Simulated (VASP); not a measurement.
Output of a VASP run:

File OSZICAR:
```
       N       E                     dE             d eps       ncg     rms          rms(c)
DAV:   1     0.173826293045E+03    0.17383E+03   -0.11545E+04   552   0.134E+03
DAV:   2    -0.114826472943E+02   -0.18531E+03   -0.18317E+03   728   0.299E+02
DAV:   3    -0.212275824739E+02   -0.97449E+01   -0.97311E+01   928   0.649E+01
DAV:   4    -0.213930332584E+02   -0.16545E+00   -0.16542E+00   752   0.799E+00
DAV:   5    -0.213972479202E+02   -0.42147E-02   -0.42145E-02   840   0.942E-01    0.132E+01
DAV:   6    -0.196938501852E+02    0.17034E+01   -0.82570E+00   640   0.149E+01    0.532E+00
DAV:   7    -0.196359400729E+02    0.57910E-01   -0.49868E-01   736   0.427E+00    0.249E+00
DAV:   8    -0.196325892041E+02    0.33509E-02   -0.97780E-02   720   0.192E+00    0.513E-01
DAV:   9    -0.196342515867E+02   -0.16624E-02   -0.94223E-03   816   0.731E-01    0.231E-01
DAV:  10    -0.196345320399E+02   -0.28045E-03   -0.10914E-03   760   0.265E-01    0.712E-02
DAV:  11    -0.196345421109E+02   -0.10071E-04   -0.72887E-05   712   0.575E-02    0.246E-02
DAV:  12    -0.196345612582E+02   -0.19147E-04   -0.46386E-05   632   0.405E-02    0.860E-03
DAV:  13    -0.196345645962E+02   -0.33379E-05   -0.31921E-06   712   0.104E-02    0.290E-03
DAV:  14    -0.196345651009E+02   -0.50472E-06   -0.12569E-06   576   0.712E-03
   1 F= -.19634565E+02 E0= -.19634565E+02  d E =-.196346E+02
       N       E                     dE             d eps       ncg     rms          rms(c)
DAV:   1    -0.196348966592E+02   -0.33206E-03   -0.16563E-02   568   0.107E+00    0.184E-01
DAV:   2    -0.196346810261E+02    0.21563E-03   -0.91665E-04   608   0.272E-01    0.638E-02
DAV:   3    -0.196346169296E+02    0.64096E-04   -0.26609E-04   736   0.113E-01    0.155E-02
DAV:   4    -0.196346226900E+02   -0.57604E-05   -0.16338E-05   792   0.244E-02    0.102E-02
DAV:   5    -0.196346283336E+02   -0.56436E-05   -0.10386E-05   832   0.148E-02    0.433E-03
DAV:   6    -0.196346293771E+02   -0.10434E-05   -0.35778E-07   328   0.489E-03    0.130E-03
DAV:   7    -0.196346294792E+02   -0.10214E-06   -0.17526E-07   344   0.287E-03
   2 F= -.19634629E+02 E0= -.19634629E+02  d E =-.643783E-04
       N       E                     dE             d eps       ncg     rms          rms(c)
DAV:   1    -0.196346635475E+02   -0.34170E-04   -0.13464E-03   560   0.305E-01    0.523E-02
DAV:   2    -0.196346462838E+02    0.17264E-04   -0.75593E-05   592   0.778E-02    0.182E-02
DAV:   3    -0.196346408342E+02    0.54496E-05   -0.22075E-05   752   0.323E-02    0.449E-03
DAV:   4    -0.196346406965E+02    0.13776E-06   -0.99643E-07   360   0.691E-03
   3 F= -.19634641E+02 E0= -.19634641E+02  d E =-.755956E-04
```

File OUTCAR:
```
------------------------ aborting loop because EDIFF is reached ----------------------------------------
  FORCE on cell =-STRESS in cart. coord.  units (eV):
  Direction    XX          YY          ZZ          XY          YZ          ZX
  --------------------------------------------------------------------------------------
  Total        0.0393960      0.0393960      0.0560433      0.0000000      0.0000000      0.0000000
  in kB        0.7640193      0.7640194      1.0868659      0.0000000      0.0000000      0.0000000
  external PRESSURE =       0.8716349 kB  Pullay stress =       0.0000000 kB
  volume of cell :       82.61
      direct lattice vectors                 reciprocal lattice vectors
     1.903811510 -3.297498498  0.000000000     0.262631042 -0.151630092  0.000000000
     1.903811510  3.297498498 -0.000000000     0.262631042  0.151630092  0.000000000
    -0.000000000 -0.000000000  6.579903511     0.000000000  0.000000000  0.151977912
  FREE ENERGIE OF THE ION-ELECTRON SYSTEM (eV)
  ---------------------------------------------------
  free  energy   TOTEN  =       -19.6346406965 eV

  energy  without entropy=      -19.6346406965  energy(sigma->0) =      -19.63464070

 reached required accuracy - stopping structural energy minimisation
```
(Selected blocks of OUTCAR.)

### POSCAR
```
ZrSe2
1
    1.9045627109    -3.2987996162    -0.0000000000
    1.9045627109     3.2987996162     0.0000000000
    0.0000000000    -0.0000000000     6.5820455408
Zr Se
1 2
Direct
  0.0000000000   0.0000000000   0.0000000000
  0.3333330000   0.6666670000   0.2402958211
  0.6666670000   0.3333330000   0.7597041789
```

Problem. Reconstruct the remaining input files.

Solution. This is not unique; one that fits is the input of the run itself, PW91 GGA, plane waves, VASP's PBE PAW potentials (set 64).

**KPOINTS**
```
Automatic mesh
0
Gamma
6 6 3
0 0 0
```

### INCAR
```
! general
SYSTEM =ZrSe2
PREC   =Accurate
ENCUT  =520   ! plane-wave cut-off (eV)
LREAL  =.FALSE.   ! projection in real space or not
LASPH  =.TRUE.   ! aspherical one-centre terms

! electronic loop
EDIFF  =1E-6   ! SCF stop (eV)
NELM   =100
ALGO   =Normal   ! blocked Davidson
LMAXMIX=4

! smearing
ISMEAR =0
SIGMA  =0.05   ! width (eV)

! functional
GGA    =91   ! PW91

! ions
IBRION =2   ! conjugate gradients
NSW    =60   ! most ionic steps
ISIF   =3
EDIFFG =-0.02   ! ionic stop

! output
LWAVE  =.FALSE.
LCHARG =.FALSE.
```

POTCAR, in this order: Zr_sv Se (PBE.64 set). Program: vasp_std.

Without a dispersion term in the relaxation, distances and binding between the weakly bound layers, chains or molecules are unreliable, and so is what depends on them.

The compound is ZrSe2 in the 1T layered structure. This run relaxes it. Symmetry was kept, so distortions that lower it aren't found. The start is the result of an earlier pass.
